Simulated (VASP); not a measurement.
Computed with r2SCAN meta-GGA, VASP's PBE PAW potentials (set 64) (plane waves; VASP).

Input for VASP

**KPOINTS**
```
Automatic mesh
0
gamma
6 6 4
0 0 0
```

INCAR:
```
! general
SYSTEM   =  ZrS2
PREC     =  Accurate
ENCUT    =  400
LREAL    =  F
LASPH    =  T

! electronic loop
EDIFF    =  1E-8
NELM     =  100
ALGO     =  Normal
LMAXMIX  =  4
LMIXTAU  =  T

! smearing
ISMEAR   =  0
SIGMA    =  0.05

! functional
METAGGA  =  R2SCAN

! ions
IBRION   =  1
NSW      =  30
ISIF     =  2
EDIFFG   =  -0.001

! output
LWAVE    =  F
LCHARG   =  F
```

**POSCAR**
```
ZrS2
1
    1.8452620298    -3.1960876116     0.0000000000
    1.8452620298     3.1960876116     0.0000000000
    0.0000000000     0.0000000000     6.0416152014
Zr S
1 2
Direct
  0.0000000000   0.0000000000   0.0000000000
  0.3333330000   0.6666670000   0.2378530909
  0.6666670000   0.3333330000   0.7621469091
```

POTCAR, in this order: Zr_sv S (PBE.64 set). Program: vasp_std.

Output of the run:

### OSZICAR
```
       N       E                     dE             d eps       ncg     rms          rms(c)
DAV:   1     0.123125102269E+03    0.12313E+03   -0.10804E+04   768   0.115E+03
DAV:   2    -0.453006147752E+02   -0.16843E+03   -0.16568E+03  1008   0.291E+02
DAV:   3    -0.541854937233E+02   -0.88849E+01   -0.88669E+01  1392   0.627E+01
DAV:   4    -0.543600167044E+02   -0.17452E+00   -0.17448E+00  1040   0.819E+00
DAV:   5    -0.543646427934E+02   -0.46261E-02   -0.46257E-02  1272   0.975E-01    0.180E+01
DAV:   6    -0.465797787842E+02    0.77849E+01   -0.95530E+00  1040   0.223E+01    0.882E+00
DAV:   7    -0.432130073221E+02    0.33668E+01   -0.20225E+00   888   0.104E+01    0.283E+00
DAV:   8    -0.436331337314E+02   -0.42013E+00   -0.22739E+00   984   0.999E+00    0.313E+00
DAV:   9    -0.444288577609E+02   -0.79572E+00   -0.19814E-01   832   0.401E+00    0.159E+00
DAV:  10    -0.441433734030E+02    0.28548E+00   -0.51582E-01   864   0.601E+00    0.653E-01
DAV:  11    -0.441493023400E+02   -0.59289E-02   -0.17978E-02   984   0.118E+00    0.322E-01
DAV:  12    -0.441438657972E+02    0.54365E-02   -0.55479E-03   960   0.520E-01    0.302E-01
DAV:  13    -0.441545791534E+02   -0.10713E-01   -0.10164E-02   800   0.921E-01    0.110E-01
DAV:  14    -0.441552567535E+02   -0.67760E-03   -0.15899E-03   824   0.427E-01    0.647E-02
DAV:  15    -0.441555062912E+02   -0.24954E-03   -0.93051E-04   864   0.314E-01    0.270E-02
DAV:  16    -0.441557971820E+02   -0.29089E-03   -0.50247E-04   872   0.203E-01    0.336E-02
DAV:  17    -0.441558763847E+02   -0.79203E-04   -0.53520E-05   960   0.586E-02    0.920E-03
DAV:  18    -0.441558403143E+02    0.36070E-04   -0.17987E-05  1024   0.300E-02    0.493E-03
DAV:  19    -0.441558374568E+02    0.28575E-05   -0.27779E-06   800   0.180E-02    0.329E-03
DAV:  20    -0.441558283620E+02    0.90948E-05   -0.37118E-07   952   0.608E-03    0.206E-03
DAV:  21    -0.441558266215E+02    0.17405E-05   -0.46057E-08  1040   0.228E-03    0.170E-03
DAV:  22    -0.441558272846E+02   -0.66312E-06   -0.13808E-08   624   0.869E-04    0.932E-04
DAV:  23    -0.441558259850E+02    0.12996E-05   -0.10743E-07   912   0.252E-03    0.645E-04
DAV:  24    -0.441558255263E+02    0.45865E-06   -0.25711E-09   528   0.392E-04    0.511E-04
DAV:  25    -0.441558258471E+02   -0.32076E-06   -0.47470E-10   512   0.179E-04    0.366E-04
DAV:  26    -0.441558254966E+02    0.35049E-06   -0.37220E-09   448   0.434E-04    0.554E-05
DAV:  27    -0.441558256790E+02   -0.18236E-06   -0.54137E-10   464   0.176E-04    0.145E-05
DAV:  28    -0.441558257594E+02   -0.80394E-07   -0.16067E-10   424   0.876E-05    0.143E-05
DAV:  29    -0.441558256923E+02    0.67013E-07   -0.49416E-11   440   0.492E-05    0.101E-05
DAV:  30    -0.441558257094E+02   -0.17085E-07   -0.14444E-11   440   0.284E-05    0.727E-06
DAV:  31    -0.441558257228E+02   -0.13389E-07   -0.55502E-12   456   0.179E-05    0.544E-06
DAV:  32    -0.441558257303E+02   -0.75049E-08   -0.25570E-12   408   0.188E-05
   1 F= -.44155826E+02 E0= -.44155826E+02  d E =-.441558E+02
       N       E                     dE             d eps       ncg     rms          rms(c)
DAV:   1    -0.441558348870E+02   -0.91642E-05   -0.10472E-03   784   0.156E-01    0.213E-02
DAV:   2    -0.441558374149E+02   -0.25278E-05   -0.35742E-05   936   0.365E-02    0.839E-03
DAV:   3    -0.441558391135E+02   -0.16987E-05   -0.20728E-06   952   0.123E-02    0.629E-03
DAV:   4    -0.441558397449E+02   -0.63137E-06   -0.71344E-07   936   0.576E-03    0.147E-03
DAV:   5    -0.441558392082E+02    0.53666E-06   -0.30922E-07   816   0.501E-03    0.346E-04
DAV:   6    -0.441558397403E+02   -0.53202E-06   -0.70776E-08   784   0.260E-03    0.635E-04
DAV:   7    -0.441558394268E+02    0.31343E-06   -0.25385E-08   792   0.152E-03    0.157E-04
DAV:   8    -0.441558395541E+02   -0.12722E-06   -0.30510E-09   456   0.578E-04    0.834E-05
DAV:   9    -0.441558394870E+02    0.67083E-07   -0.26432E-09   448   0.444E-04    0.495E-05
DAV:  10    -0.441558395223E+02   -0.35272E-07   -0.36412E-10   456   0.154E-04    0.193E-05
DAV:  11    -0.441558395015E+02    0.20712E-07   -0.73033E-11   448   0.702E-05    0.164E-05
DAV:  12    -0.441558395057E+02   -0.41216E-08   -0.30241E-11   440   0.464E-05
   2 F= -.44155840E+02 E0= -.44155840E+02  d E =-.137753E-04
       N       E                     dE             d eps       ncg     rms          rms(c)
DAV:   1    -0.441558401915E+02   -0.69001E-06   -0.58141E-04   768   0.116E-01    0.160E-02
DAV:   2    -0.441558417510E+02   -0.15594E-05   -0.20178E-05   928   0.274E-02    0.630E-03
DAV:   3    -0.441558425884E+02   -0.83737E-06   -0.11472E-06   944   0.913E-03    0.473E-03
DAV:   4    -0.441558431102E+02   -0.52182E-06   -0.39146E-07   936   0.423E-03    0.110E-03
DAV:   5    -0.441558426697E+02    0.44045E-06   -0.16506E-07   816   0.365E-03    0.261E-04
DAV:   6    -0.441558430609E+02   -0.39118E-06   -0.38086E-08   800   0.190E-03    0.477E-04
DAV:   7    -0.441558428266E+02    0.23427E-06   -0.12186E-08   504   0.109E-03    0.161E-04
DAV:   8    -0.441558429377E+02   -0.11107E-06   -0.25839E-09   432   0.463E-04    0.501E-05
DAV:   9    -0.441558428718E+02    0.65854E-07   -0.15100E-09   424   0.334E-04    0.135E-05
DAV:  10    -0.441558428955E+02   -0.23681E-07   -0.22363E-10   432   0.103E-04    0.136E-05
DAV:  11    -0.441558428833E+02    0.12236E-07   -0.95523E-11   416   0.680E-05    0.796E-06
DAV:  12    -0.441558428777E+02    0.55716E-08   -0.51308E-11   432   0.557E-05
   3 F= -.44155843E+02 E0= -.44155843E+02  d E =-.337206E-05
```

OUTCAR:
```
------------------------ aborting loop because EDIFF is reached ----------------------------------------
  FORCE on cell =-STRESS in cart. coord.  units (eV):
  Direction    XX          YY          ZZ          XY          YZ          ZX
  --------------------------------------------------------------------------------------
  Total        0.0287297      0.0287297      0.0436838      0.0000000      0.0000000      0.0000000
  in kB        0.6459240      0.6459241      0.9821340      0.0000000      0.0000000      0.0000000
  external PRESSURE =       0.7579940 kB  Pullay stress =       0.0000000 kB
  volume of cell :       71.26
      direct lattice vectors                 reciprocal lattice vectors
     1.845262030 -3.196087612  0.000000000     0.270964227 -0.156441268  0.000000000
     1.845262030  3.196087612  0.000000000     0.270964227  0.156441268  0.000000000
     0.000000000  0.000000000  6.041615201     0.000000000  0.000000000  0.165518651
 POSITION                                       TOTAL-FORCE (eV/Angst)
 -----------------------------------------------------------------------------------
      0.00000     -0.00000      0.00000        -0.000000      0.000000      0.000000
      1.84526      1.06536      1.43585         0.000000     -0.000000      0.000004
      1.84526     -1.06536      4.60576        -0.000000      0.000000     -0.000004
 -----------------------------------------------------------------------------------
    total drift:                               -0.000000     -0.000000      0.000000
  FREE ENERGIE OF THE ION-ELECTRON SYSTEM (eV)
  ---------------------------------------------------
  free  energy   TOTEN  =       -44.1558428777 eV

  energy  without entropy=      -44.1558428777  energy(sigma->0) =      -44.15584288

 reached required accuracy - stopping structural energy minimisation
```
(Selected blocks of OUTCAR.)

### CONTCAR
```
ZrS2
   1.00000000000000
     1.8452620298000000   -3.1960876115999999    0.0000000000000000
     1.8452620298000000    3.1960876115999999    0.0000000000000000
     0.0000000000000000    0.0000000000000000    6.0416152014000000
  Zr              S
     1     2
Direct
     0.0000000000000000   -0.0000000000000000    0.0000000000000000
     0.3333330000000032    0.6666669999999968    0.2376601887794840
     0.6666669999999968    0.3333330000000032    0.7623398112205161
```

The compound is ZrS2 in the 1T layered structure. This run relaxes the ions in a fixed cell. Symmetry was kept, so distortions that lower it aren't found. The start is the result of an earlier pass.
